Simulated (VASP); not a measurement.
Crystal: Ti2BN.

```
Ti B N
1.0
     2.79006    0.00000    0.00000
     0.00000    2.79006    0.00000
     0.00000    0.00000    6.07629
Ti B N
2 1 1
Direct
  0.50000 0.50000 0.21628
  0.50000 0.50000 0.78372
  0.00000 0.00000 0.50000
  0.00000 0.00000 0.00000
```

The cell was built by a generator and needn't be a form met in nature.

* Program: VASP 6.6.1
* Task: relaxation of cell and atoms
* Functional: PBE
* Potentials or basis: VASP PAW PBE potentials, release 64 (Ti_sv, B, N)
* Cutoff: 520 eV
* k mesh: 6 × 6 × 3
* Occupations: gaussian, width 0.15 eV
* Spin: no spin polarisation

At the start: pressure -24.3 GPa; volume 11.83 Å³/atom.

Task: How do energy, volume and symmetry change on relaxing?

Result: Over 7 steps the energy falls by 177.5 meV/atom and the volume is 10.01 Å³/atom (-15.4 %); space group P4/mmm (No. 123, to 0.05 Å).

Step by step:
```
step  energy change (eV)  largest force (eV/Å)  pressure (GPa)  volume (Å³)
   1              0.0000                0.6754          -24.33        47.30
   2             -0.3583                0.5098           28.65        36.01
   3             -0.6926                0.6201            1.17        40.10
   4             -0.7055                0.1642           -0.76        40.24
   5             -0.7088                0.0711           -0.63        40.20
   6             -0.7088                0.0774           -0.53        40.19
   7             -0.7101                0.0308           -0.11        40.04
```

Final structure:
```xyz
4
Lattice="2.6094 0.0000 0.0000 0.0000 2.6094 0.0000 0.0000 0.0000 5.8804" Properties=species:S:1:pos:R:3 pbc="T T T"
Ti    1.3047    1.3047    1.3157
Ti    1.3047    1.3047    4.5647
B     2.6094    0.0000    2.9402
N     2.6094    0.0000    0.0000
```

Caveat: the k mesh is coarse (spacing up to 0.38 Å⁻¹), so the values aren't converged; the volume moved by over 15 % at a fixed basis, so the end points are rough; the relaxation stopped at a loose force limit of 0.08 eV/Å, so its end isn't a converged minimum.

The PBE cell relaxation behind this (4 atoms in its input) needed 29 s (wall time) on one MPI rank of Intel Xeon 6975P-C (Granite Rapids). Launch command: `mpirun -np 1 vasp_std > vasp.out`. The host was shared with other jobs, which can slow a run.
